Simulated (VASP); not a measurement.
# GeCl2 in VASP: a series of runs

The runs below take GeCl2 through single point, with PBE+D3(BJ).

All numbers are computed with VASP 6.6.1; they aren't measurements. Logs are shortened: lines on timing, memory, paths and dates and some standing lists are left out, and cuts for length are marked.

## 1. Starting point

The cell holds a slab with vacuum, 3 atoms: a = 3.789 Å, b = 3.789 Å, c = 32.000 Å, α = 90.00°, β = 90.00°, γ = 120.00°.

The cell was built by a generator and needn't be a form met in nature.

## 2. Single point, PBE+D3(BJ)

INCAR reads:

```
SYSTEM = GeCl2
ALGO     = Normal         ! electronic algorithm
DIPOL    = 0.5 0.5 0.500
EDIFF    = 1E-7           ! SCF threshold, eV
ENCUT    = 520            ! plane-wave cutoff, eV
GGA      = PE             ! functional
IDIPOL   = 3            
ISIF     = 2              ! what is computed and relaxed
ISMEAR   = 0              ! smearing method
IVDW     = 12             ! dispersion correction
LASPH    = .True.         ! aspherical terms in the spheres
LCHARG   = .True.         ! write CHGCAR
LDIPOL   = .True.       
LELF     = .True.         ! ELF
LREAL    = .False.        ! projectors in reciprocal space
LVACPOTAV= .True.       
LVHAR    = .True.       
LWAVE    = .False.        ! write WAVECAR
NBANDS   = 21             ! bands
NELM     = 100            ! most SCF steps
PREC     = Accurate       ! precision mode
SIGMA    = 0.02           ! smearing width, eV
```

KPOINTS reads:

```
k-points
0
Gamma
  9 9 1
  0 0 0
```

POSCAR reads:

```
GeCl2
1.0
    3.7889068407      0.0000000000      0.0000000000
   -1.8944534203      3.2812895766      0.0000000000
    0.0000000000      0.0000000000     32.0000000000
Ge Cl
1 2
Direct
    0.0000000000      0.0000000000      0.5000000000
    0.3333333333      0.6666666667      0.5521020807
    0.3333333333      0.6666666667      0.4478979193
```

Potentials or basis: VASP PAW PBE potentials, release 64 (Ge_d, Cl).

On the command line:

```console
$ cat potpaw_PBE.64/Ge_d/POTCAR potpaw_PBE.64/Cl/POTCAR > POTCAR
$ mpirun -np 1 vasp_std > vasp.out
```

OUTCAR:

```text
SYSTEM = GeCl2
   EDIFF = 1E-7
   ENCUT = 520
   GGA = PE
   ISIF = 2
   ISMEAR = 0
   IVDW = 12
   LASPH = .True.
   LREAL = .False.
   NELM = 100
   PREC = Accurate
 IVDW          = 12

 ion  position               nearest neighbor table
   1  0.000  0.000  0.500-   2 2.75   3 2.75   2 2.75   3 2.75   2 2.75   3 2.75
   2  0.333  0.667  0.552-   1 2.75   1 2.75   1 2.75
   3  0.333  0.667  0.448-   1 2.75   1 2.75   1 2.75

  LATTYP: Found a hexagonal cell.
 ALAT       =     3.7889068407
 C/A-ratio  =     8.4457077847

  Lattice vectors:

 A1 = (   3.7889068407,   0.0000000000,   0.0000000000)
 A2 = (  -1.8944534203,   3.2812895766,   0.0000000000)
 A3 = (   0.0000000000,   0.0000000000,  32.0000000000)

Analysis of symmetry for initial positions (statically):
=====================================================================
 Subroutine PRICEL returns:
 Original cell was already a primitive cell.

 Routine SETGRP: Setting up the symmetry group for a
 hexagonal supercell.

 Subroutine GETGRP returns: Found 12 space group operations
 (whereof 12 operations were pure point group operations)
 out of a pool of 24 trial point group operations.

The static configuration has the point symmetry D_3h.

Analysis of symmetry for dynamics (positions and initial velocities):
=====================================================================
 Subroutine PRICEL returns:
 Original cell was already a primitive cell.

 Routine SETGRP: Setting up the symmetry group for a
 hexagonal supercell.

 Subroutine GETGRP returns: Found 12 space group operations
 (whereof 12 operations were pure point group operations)
 out of a pool of 24 trial point group operations.

The dynamic configuration has the point symmetry D_3h.

 Subroutine INISYM returns: Found 12 space group operations
 (whereof 12 operations are pure point group operations),
 and found     1 'primitive' translations

----------------------------------------------------------------------------------------

                                     Primitive cell

  volume of cell :     397.8400

  direct lattice vectors                    reciprocal lattice vectors
     3.788906841  0.000000000  0.000000000     0.263928368  0.152379114  0.000000000
    -1.894453420  3.281289577  0.000000000     0.000000000  0.304758229  0.000000000
     0.000000000  0.000000000 32.000000000     0.000000000  0.000000000  0.031250000

  length of vectors
     3.788906841  3.788906841 32.000000000     0.304758229  0.304758229  0.031250000

  position of ions in fractional coordinates (direct lattice)
     0.000000000  0.000000000  0.500000000
     0.333333333  0.666666667  0.552102081
     0.333333333  0.666666667  0.447897919

  ion indices of the primitive-cell ions
   primitive index   ion index
                 1           1
                 2           2
                 3           3

----------------------------------------------------------------------------------------

 KPOINTS: k-points

Automatic generation of k-mesh.
 Grid dimensions read from file:
 generate k-points for:    9    9    1

 Generating k-lattice:

  Cartesian coordinates                     Fractional coordinates (reciprocal lattice)
     0.029325374  0.016931013  0.000000000     0.111111111  0.000000000  0.000000000
     0.000000000  0.033862025  0.000000000     0.000000000  0.111111111  0.000000000
     0.000000000  0.000000000  0.031250000     0.000000000  0.000000000  1.000000000

  Length of vectors
     0.033862025  0.033862025  0.031250000

  Shift w.r.t. Gamma in fractional coordinates (k-lattice)
     0.000000000  0.000000000  0.000000000

 Subroutine IBZKPT returns following result:
 ===========================================

 Found     12 irreducible k-points:

 Following reciprocal coordinates:
            Coordinates               Weight
  0.000000  0.000000  0.000000      1.000000
  0.111111 -0.000000  0.000000      6.000000
  0.222222 -0.000000  0.000000      6.000000
  0.333333 -0.000000  0.000000      6.000000
  0.444444 -0.000000  0.000000      6.000000
  0.111111  0.111111  0.000000      6.000000
  0.222222  0.111111  0.000000     12.000000
  0.333333  0.111111  0.000000     12.000000
  0.444444  0.111111  0.000000      6.000000
  0.222222  0.222222  0.000000      6.000000
  0.333333  0.222222  0.000000     12.000000
  0.333333  0.333333  0.000000      2.000000
   k-points           NKPTS =     12   k-points in BZ     NKDIM =     12   number of bands    NBANDS=     21
   number of dos      NEDOS =    301   number of ions     NIONS =      3
   total plane-waves  NPLWV = 188160
   dimension x,y,z NGX =    28 NGY =   28 NGZ =  240
   dimension x,y,z NGXF=    56 NGYF=   56 NGZF=  480
   ions per type =               1   2
   NGX,Y,Z   is equivalent  to a cutoff of  12.29, 12.29, 12.47 a.u.
   NGXF,Y,Z  is equivalent  to a cutoff of  24.57, 24.57, 24.94 a.u.
 SYSTEM =  GeCl2
   PREC   = accura    normal or accurate (medium, high low for compatibility)
   ISTART =      0    job   : 0-new  1-cont  2-samecut
   ICHARG =      2    charge: 1-file 2-atom 10-const
   ISPIN  =      1    spin polarized calculation?
   LNONCOLLINEAR =      F non collinear calculations
   LSORBIT =      F    spin-orbit coupling
   LASPH  =      T    aspherical Exc in radial PAW
   ENCUT  =  520.0 eV  38.22 Ry    6.18 a.u.   7.04  7.04 59.50*2*pi/ulx,y,z
   NELM   =    100;   NELMIN=  2; NELMDL= -5     # of ELM steps
   EDIFF  = 0.1E-06   stopping-criterion for ELM
   LREAL  =      F    real-space projection
   EDIFFG = 0.1E-05   stopping-criterion for IOM
   NSW    =      0    number of steps for IOM
   IBRION =     -1    ionic relax: 0-MD 1-quasi-New 2-CG
   NFREE  =      0    steps in history (QN), initial steepest desc. (CG)
   ISIF   =      2    stress and relaxation
   ISYM   =      2    0-nonsym 1-usesym 2-fastsym
   POTIM  = 0.5000    time-step for ionic-motion
   TEBEG  =    0.0;   TEEND  =   0.0 temperature during run
   PSTRESS=    0.0 pullay stress
   NELECT =      28.0000    total number of electrons
   NUPDOWN=      -1.0000    fix difference up-down
   EMIN   =  10.00;   EMAX   =-10.00  energy-range for DOS
   EFERMI =   0.00;   METHOD = LEGACY
   ISMEAR =     0;   SIGMA  =   0.02  broadening in eV -4-tet -1-fermi 0-gaus
   EFERMI_NEDOS =   21; number of points for ismear=-14 and -15
   IALGO  =     38    algorithm
   IMIX   =      4    mixing-type and parameters
     AMIX     =   0.40;   BMIX     =  1.00
     AMIX_MAG =   1.60;   BMIX_MAG =  1.00
  volume/ion in A,a.u.               =     132.61       894.92
  Fermi-wavevector in a.u.,A,eV,Ry     =   0.675914  1.277292  6.215952  0.456860
  Thomas-Fermi vector in A             =   1.753071
   LORBIT       =      0    0 simple, 1 ext, 2 COOP (PROOUT), +10 PAW based schemes
   GGA     = PE    functional components
   LHFCALC =     F    Hartree Fock is set to
   AEXX    =    0.0000 exact exchange contribution
   IVDW    =    12    specifies the selected vdW correction
   LEPSILON=     F    determine dielectric tensor
   LRPA    =     F    only Hartree local field effects (RPA)
 non-spin polarized calculation
 Gauss-broadening in eV      SIGMA  =   0.02
  energy-cutoff  :      520.00
  volume of cell :      397.84
 maximum number of plane-waves:     10757
   NGX = 15   NGY = 15   NGZ =119

 dipolmoment           0.000000      0.000000      0.000000 electrons x Angstroem

 number of electron      27.9999984 magnetization

 dipolmoment           0.000000      0.000000     -0.000000 electrons x Angstroem

 Free energy of the ion-electron system (eV)
  ---------------------------------------------------
  ext. energy  EPLUGINS =         0.00000000
  ---------------------------------------------------
  free energy    TOTEN  =       -10.12899053 eV

  energy without entropy =      -10.12899053  energy(sigma->0) =      -10.12899053

 E-fermi :  -5.6385     XC(G=0):  -1.9650

 val. band max:       -5.7891402100   @ k =   0.1111   0.1111   0.0000
 cond. band min:      -2.8394345276   @ k =   0.3333   0.3333   0.0000
 fundamental gap:      2.9497056824
 Fermi energy:        -5.6385356365

 k-point     1 :       0.0000    0.0000    0.0000
  band No.  band energies     occupation
      1     -29.7050      2.00000
      2     -29.7050      2.00000
      3     -29.6809      2.00000
      4     -29.6801      2.00000
      5     -29.6801      2.00000
      6     -20.0181      2.00000
[... 13 lines left out ...]
     20       1.6965      0.00000
     21       2.0074      0.00000

 k-point     2 :       0.1111   -0.0000    0.0000
  band No.  band energies     occupation
      1     -29.7052      2.00000
      2     -29.7040      2.00000
      3     -29.6808      2.00000
      4     -29.6803      2.00000
      5     -29.6802      2.00000
      6     -19.9604      2.00000
[... 13 lines left out ...]
     20       1.8690      0.00000
     21       2.1666      0.00000

 k-point     3 :       0.2222   -0.0000    0.0000
  band No.  band energies     occupation
      1     -29.7057      2.00000
      2     -29.7014      2.00000
      3     -29.6827      2.00000
      4     -29.6806      2.00000
      5     -29.6789      2.00000
      6     -19.8072      2.00000
[... 13 lines left out ...]
     20       2.3761      0.00000
     21       2.6487      0.00000

 k-point     4 :       0.3333   -0.0000    0.0000
  band No.  band energies     occupation
      1     -29.7064      2.00000
      2     -29.6985      2.00000
      3     -29.6848      2.00000
      4     -29.6810      2.00000
      5     -29.6772      2.00000
      6     -19.6189      2.00000
[... 13 lines left out ...]
     20       3.2063      0.00000
     21       3.4652      0.00000

 k-point     5 :       0.4444   -0.0000    0.0000
  band No.  band energies     occupation
      1     -29.7069      2.00000
      2     -29.6966      2.00000
      3     -29.6862      2.00000
      4     -29.6812      2.00000
      5     -29.6760      2.00000
      6     -19.4864      2.00000
[... 13 lines left out ...]
     20       3.7457      0.00000
     21       4.1991      0.00000

 k-point     6 :       0.1111    0.1111    0.0000
  band No.  band energies     occupation
      1     -29.7054      2.00000
      2     -29.7024      2.00000
      3     -29.6821      2.00000
      4     -29.6805      2.00000
      5     -29.6793      2.00000
      6     -19.8547      2.00000
[... 13 lines left out ...]
     20       2.2104      0.00000
     21       2.4865      0.00000

 k-point     7 :       0.2222    0.1111    0.0000
  band No.  band energies     occupation
      1     -29.7056      2.00000
      2     -29.7000      2.00000
      3     -29.6840      2.00000
      4     -29.6810      2.00000
      5     -29.6778      2.00000
      6     -19.6827      2.00000
[... 13 lines left out ...]
     20       2.8882      0.00000
     21       3.1392      0.00000

 k-point     8 :       0.3333    0.1111    0.0000
  band No.  band energies     occupation
      1     -29.7059      2.00000
      2     -29.6978      2.00000
      3     -29.6856      2.00000
      4     -29.6815      2.00000
      5     -29.6764      2.00000
      6     -19.5194      2.00000
[... 13 lines left out ...]
     20       3.5574      0.00000
     21       3.9330      0.00000

 k-point     9 :       0.4444    0.1111    0.0000
  band No.  band energies     occupation
      1     -29.7061      2.00000
      2     -29.6970      2.00000
      3     -29.6862      2.00000
      4     -29.6817      2.00000
      5     -29.6759      2.00000
      6     -19.4513      2.00000
[... 13 lines left out ...]
     20       4.0578      0.00000
     21       4.3340      0.00000

 k-point    10 :       0.2222    0.2222    0.0000
  band No.  band energies     occupation
      1     -29.7048      2.00000
      2     -29.6990      2.00000
      3     -29.6851      2.00000
      4     -29.6818      2.00000
      5     -29.6766      2.00000
      6     -19.5329      2.00000
[... 13 lines left out ...]
     20       3.5447      0.00000
     21       3.7697      0.00000

 k-point    11 :       0.3333    0.2222    0.0000
  band No.  band energies     occupation
      1     -29.7040      2.00000
      2     -29.6986      2.00000
      3     -29.6858      2.00000
      4     -29.6824      2.00000
      5     -29.6759      2.00000
      6     -19.4299      2.00000
[... 13 lines left out ...]
     20       3.9586      0.00000
     21       4.5501      0.00000

 k-point    12 :       0.3333    0.3333    0.0000
  band No.  band energies     occupation
      1     -29.7023      2.00000
      2     -29.6997      2.00000
      3     -29.6856      2.00000
      4     -29.6830      2.00000
      5     -29.6757      2.00000
      6     -19.3941      2.00000
[... 13 lines left out ...]
     20       4.4998      0.00000
     21       4.5048      0.00000

------------------------ aborting loop because EDIFF is reached ----------------------------------------

 vacuum level on the upper side and lower side of the slab       (xc-potential included)        -0.048        -0.048

 Edisp (eV)   -0.47024

 E8    (eV) :    -0.1920

  FORCE on cell =-STRESS in cart. coord.  units (eV):
  Direction    XX          YY          ZZ          XY          YZ          ZX
  --------------------------------------------------------------------------------------
  -------------------------------------------------------------------------------------
  Total      -0.01958    -0.01958    -0.03871    -0.00000     0.00000     0.00000
  in kB      -0.07887    -0.07887    -0.15591    -0.00000     0.00000     0.00000
  external pressure =       -0.10 kB  Pullay stress =        0.00 kB

 VOLUME and BASIS-vectors are now :
 -----------------------------------------------------------------------------
  energy-cutoff  :      520.00
  volume of cell :      397.84
      direct lattice vectors                 reciprocal lattice vectors
     3.788906841  0.000000000  0.000000000     0.263928368  0.152379114  0.000000000
    -1.894453420  3.281289577  0.000000000     0.000000000  0.304758229  0.000000000
     0.000000000  0.000000000 32.000000000     0.000000000  0.000000000  0.031250000

 POSITION                                       TOTAL-FORCE (eV/Angst)
 -----------------------------------------------------------------------------------
      0.00000      0.00000     16.00000        -0.000000      0.000000     -0.000000
     -0.00000      2.18753     17.66727         0.000000     -0.000000     -0.002130
     -0.00000      2.18753     14.33273         0.000000      0.000000      0.002130
 -----------------------------------------------------------------------------------
    total drift:                                0.000001     -0.000000     -0.000000

  FREE ENERGIE OF THE ION-ELECTRON SYSTEM (eV)
  ---------------------------------------------------
  free  energy   TOTEN  =       -10.5992351066 eV

  energy  without entropy=      -10.5992351066  energy(sigma->0) =      -10.59923511

 vacuum level on the upper side and lower side of the slab         1.640         1.640
```

Run time: 2.7 min. Hardware: 1 thread of Intel Xeon Platinum 8488C (Sapphire Rapids), shared host; peak memory 0.49 GiB.

Results:

* Free energy: -10.5992 eV
* Band gap on the k mesh: 2.95 eV, indirect (least direct gap 3.09 eV)
* Dispersion energy per atom: -0.157 eV
* Ionisation potential of the upper face: 7.43 eV

Forces in eV/Å, atoms in the order of the input:
```
Ge   0.000  0.000  0.000
Cl   0.000  0.000 -0.002
Cl   0.000  0.000  0.002
```

Expect the measured gap to be larger: semilocal functionals such as PBE lack the derivative discontinuity.

## 3. Single point, PBE+D3(BJ)

INCAR reads:

```
PREC = Accurate
ENCUT = 520
EDIFF = 1E-6
ISMEAR = 0
SIGMA = 0.02
LREAL = F
LASPH = T
NELM = 100
ALGO = Normal
ISIF = 2
LWAVE = F
LCHARG = F
LDIPOL = T
IDIPOL = 3
DIPOL = 0.5 0.5 0.500
GGA = PE
IVDW = 12
NBANDS = 21
```

KPOINTS reads:

```
Automatic mesh
0
Gamma
  9 9 1
```

POSCAR is that of step 2.

Potentials or basis: VASP PAW PBE potentials, release 64 (Ge_d, Cl).

On the command line:

```console
$ cat potpaw_PBE.64/Ge_d/POTCAR potpaw_PBE.64/Cl/POTCAR > POTCAR
$ mpirun -np 1 vasp_std > vasp.out
```

OUTCAR:

```text
PREC = Accurate
   ENCUT = 520
   EDIFF = 1E-6
   ISMEAR = 0
   LREAL = F
   LASPH = T
   NELM = 100
   ISIF = 2
   GGA = PE
   IVDW = 12
 IVDW          = 12

 ion  position               nearest neighbor table
   1  0.000  0.000  0.500-   2 2.75   3 2.75   2 2.75   3 2.75   2 2.75   3 2.75
   2  0.333  0.667  0.552-   1 2.75   1 2.75   1 2.75
   3  0.333  0.667  0.448-   1 2.75   1 2.75   1 2.75

  LATTYP: Found a hexagonal cell.
 ALAT       =     3.7889068407
 C/A-ratio  =     8.4457077847

  Lattice vectors:

[... 474 lines left out ...]

  FORCE on cell =-STRESS in cart. coord.  units (eV):
  Direction    XX          YY          ZZ          XY          YZ          ZX
  --------------------------------------------------------------------------------------
  -------------------------------------------------------------------------------------
  Total      -0.01861    -0.01861    -0.03772    -0.00000     0.00000    -0.00000
  in kB      -0.07495    -0.07495    -0.15189    -0.00000     0.00000    -0.00000
  external pressure =       -0.10 kB  Pullay stress =        0.00 kB

 VOLUME and BASIS-vectors are now :
 -----------------------------------------------------------------------------
  energy-cutoff  :      520.00
  volume of cell :      397.84
      direct lattice vectors                 reciprocal lattice vectors
     3.788906841  0.000000000  0.000000000     0.263928368  0.152379114  0.000000000
    -1.894453420  3.281289577  0.000000000     0.000000000  0.304758229  0.000000000
     0.000000000  0.000000000 32.000000000     0.000000000  0.000000000  0.031250000

 POSITION                                       TOTAL-FORCE (eV/Angst)
 -----------------------------------------------------------------------------------
      0.00000      0.00000     16.00000        -0.000000      0.000000     -0.000000
     -0.00000      2.18753     17.66727         0.000000      0.000000     -0.002109
     -0.00000      2.18753     14.33273         0.000000      0.000000      0.002109
 -----------------------------------------------------------------------------------
    total drift:                                0.000001     -0.000000     -0.000000

  FREE ENERGIE OF THE ION-ELECTRON SYSTEM (eV)
  ---------------------------------------------------
  free  energy   TOTEN  =       -10.5992347891 eV

  energy  without entropy=      -10.5992347891  energy(sigma->0) =      -10.59923479

 vacuum level on the upper side and lower side of the slab         1.632         1.632
```

stdout:

```text
POSCAR found type information on POSCAR GeCl
 POSCAR found :  2 types and       3 ions
 scaLAPACK will be used
 LDA part: xc-table for (Slater+PW92), standard interpolation
 POSCAR, INCAR and KPOINTS ok, starting setup
 FFT: planning ... GRIDC
 FFT: planning ... GRID_SOFT
 FFT: planning ... GRID
 WAVECAR not read
 entering main loop
```

Wall time 2.4 min (1 thread of Intel Xeon Platinum 8488C (Sapphire Rapids), shared host); peak memory 0.5 GiB.

What came out:

- Free energy: -10.5992 eV
- Band gap on the k mesh: 2.95 eV, indirect (least direct gap 3.09 eV)
- Dispersion energy per atom: -0.157 eV

Forces on the atoms (eV/Å):
```
Ge   0.000  0.000  0.000
Cl   0.000  0.000 -0.002
Cl   0.000  0.000  0.002
```

Levels at points of the mesh, in eV from the valence-band top:
| k point | band 12 | band 13 | band 14 | band 15 | band 16 | band 17 |
| --- | --- | --- | --- | --- | --- | --- |
| (0.00, 0.00, 0.00) | -0.89 | -0.89 | -0.51 | 3.48 | 4.35 | 4.35 |

Expect the measured gap to be larger: semilocal functionals such as PBE lack the derivative discontinuity.
